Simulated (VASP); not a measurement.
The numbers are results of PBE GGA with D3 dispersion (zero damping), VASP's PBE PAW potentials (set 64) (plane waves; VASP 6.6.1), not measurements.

VASP input:

### POSCAR
```
HfN
1
   -0.0000000000     2.2517296606     2.2517296606
    2.2517296606     0.0000000000     2.2517296606
    2.2517296606     2.2517296606    -0.0000000000
Hf N
1 1
Direct
  0.0000000000   0.0000000000   0.0000000000
  0.5000000000   0.5000000000   0.5000000000
```

**INCAR**
```
SYSTEM = HfN
PREC = Accurate
ENCUT = 520
EDIFF = 1E-7
NELM = 100
ALGO = Normal
LREAL = .FALSE.
LASPH = .TRUE.
ISMEAR = 0
SIGMA = 0.05
GGA = PE
IVDW = 11
LMAXMIX = 6
LWAVE = .FALSE.
LCHARG = .FALSE.
LORBIT = 11
ICHARG = 11
```

**KPOINTS**
```
k-points along high-symmetry lines
15
Line-mode
Reciprocal
  0.000000   0.000000   0.000000 ! GAMMA
  0.500000   0.000000   0.500000 ! X

  0.500000   0.000000   0.500000 ! X
  0.625000   0.250000   0.625000 ! U

  0.375000   0.375000   0.750000 ! K
  0.000000   0.000000   0.000000 ! GAMMA

  0.000000   0.000000   0.000000 ! GAMMA
  0.500000   0.500000   0.500000 ! L

  0.500000   0.500000   0.500000 ! L
  0.500000   0.250000   0.750000 ! W

  0.500000   0.250000   0.750000 ! W
  0.500000   0.000000   0.500000 ! X
```

POTCAR, in this order: Hf_pv N (PBE.64 set). Program: vasp_std. Read from the step before: CHGCAR.

Output

**OSZICAR**
```
       N       E                     dE             d eps       ncg     rms          rms(c)
DAV:   1     0.390680782504E+02    0.39068E+02   -0.83039E+03  1980   0.128E+03
DAV:   2    -0.171615127819E+02   -0.56230E+02   -0.51824E+02  2575   0.249E+02
DAV:   3    -0.195204266507E+02   -0.23589E+01   -0.23037E+01  2623   0.403E+01
DAV:   4    -0.195467307116E+02   -0.26304E-01   -0.26023E-01  2430   0.419E+00
DAV:   5    -0.195472512954E+02   -0.52058E-03   -0.51837E-03  2644   0.437E-01
DAV:   6    -0.195472635592E+02   -0.12264E-04   -0.12264E-04  2529   0.501E-02
DAV:   7    -0.195472638118E+02   -0.25263E-06   -0.25295E-06  2643   0.651E-03
DAV:   8    -0.195472638204E+02   -0.85490E-08   -0.77115E-08  1841   0.959E-04
   1 F= -.20189310E+02 E0= -.20187606E+02  d E =-.340867E-02
```

File OUTCAR:
```
 val. band max:        8.0475140863   @ k =   0.0357   0.0000   0.0357

 cond. band min:       8.1198713782   @ k =   0.0000   0.0000   0.0000



 k-point     1 :       0.0000    0.0000    0.0000
  band No.  band energies     occupation
      1     -22.6433      2.00000
      2     -22.6433      2.00000
      3     -22.6433      2.00000
      4      -9.0963      2.00000
      5       5.4318      2.00000
      6       5.4318      2.00000
      7       5.4318      2.00000
      8       8.1199      0.79985
      9       8.1199      0.79985
     10       8.1199      0.79985
     11      10.3616      0.00000

 k-point     2 :       0.0357    0.0000    0.0357
  band No.  band energies     occupation
      1     -22.6566      2.00000
      2     -22.6473      2.00000
      3     -22.6473      2.00000
      4      -9.0560      2.00000
      5       5.1583      2.00000
      6       5.3715      2.00000
      7       5.3715      2.00000
      8       8.0475      1.92703
      9       8.2470      0.00012
     10       8.2470      0.00012
     11      10.4156      0.00000

 k-point     3 :       0.0714    0.0000    0.0714
  band No.  band energies     occupation
      1     -22.6954      2.00000
      2     -22.6593      2.00000
      3     -22.6593      2.00000
      4      -8.9393      2.00000
      5       4.5105      2.00000
      6       5.2227      2.00000
      7       5.2227      2.00000
      8       7.8432      2.00000
      9       8.5939      0.00000
     10       8.5939      0.00000
     11      10.5060      0.00000

 k-point     4 :       0.1071    0.0000    0.1071
  band No.  band energies     occupation
      1     -22.7562      2.00000
      2     -22.6785      2.00000
      3     -22.6785      2.00000
      4      -8.7593      2.00000
      5       3.7433      2.00000
      6       5.0437      2.00000
      7       5.0437      2.00000
      8       7.5389      2.00000
      9       9.0954      0.00000
     10       9.0954      0.00000
...
```

The density is held fixed in this step, so its total energy and stress have no physical meaning. Unless said otherwise, spin-orbit coupling is left out, though it shifts the bands of the heavy elements here.

The compound is HfN in the rock salt structure. It was relaxed first. The electron count is odd and the run is not spin-polarised, which forces a metal. The printed band edges and occupations come from filling the levels at the k-points of the path alone, not of a uniform mesh, so the distance between "val. band max" and "cond. band min" is not a band gap.
